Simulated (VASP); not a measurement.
Here is the system:

```
CELL_PARAMETERS angstrom
      1.79281     1.03508     3.32455
     -1.79281     1.03508     3.32455
      0.00000    -2.07016     3.32455
ATOMIC_POSITIONS crystal
  Br 0.22754 0.22754 0.22754
  Br 0.77246 0.77246 0.77246
```

Level of theory: PBEsol GGA, VASP's PBE PAW potentials (set 64) (plane waves; VASP). Settings: 400 eV cut-off, 8×8×8 Γ-centred mesh, Gaussian smearing of 0.050 eV, potentials Br.

Energy and stress use the plane-wave basis of the starting cell.

Q: The ions, cell shape and volume are relaxed. What does this cell relax into?

A: 
```
CELL_PARAMETERS angstrom
      2.13626     1.23337     3.47601
     -2.13626     1.23337     3.47601
      0.00000    -2.46674     3.47601
ATOMIC_POSITIONS crystal
  Br 0.25005 0.25005 0.25005
  Br 0.74995 0.74995 0.74995
```
Space group Pm-3m (221), at a tolerance of 0.03 Å.

Q: How do energy and volume change from the first to the last step?

A: The energy (σ→0) changes by -1414.8 meV/atom and the volume by +48.5 %, in 18 ionic steps.

The structure was generated: Br was put into the A7 type (R-3m), which need not be its known phase. This run relaxes it. It ends in space group Pm-3m. Symmetry was kept, so distortions that lower it aren't found.
